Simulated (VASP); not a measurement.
A 79-atom supercell of Al₂O₃ (corundum) holds Al vacancy in charge state +2. It is relaxed twice, with the total moment held at 1 and at 3 μB. These are PBE GGA, VASP's PBE PAW potentials (set 64) (plane waves; VASP) values and carry that method's errors. Settings: PREC = Normal, LREAL = Auto, ISYM = 0, NELECT = 379.0, EDIFF = 1E-5, 400 eV cut-off, 1×1×1 Γ-centred mesh, Gaussian smearing of 0.050 eV, potentials Al O.

The cell is charged, with a uniform compensating background. The supercell is sampled at Γ alone, which is coarse: total energies, pressure and levels can be off, energies of defects by several tenths of an eV.

Q: Which spin state lies lower, and by how much?

A: The state with 3 μB lies lower, by 0.09 eV.

The cell is a supercell with a defect, built from Al2O3 (corundum).
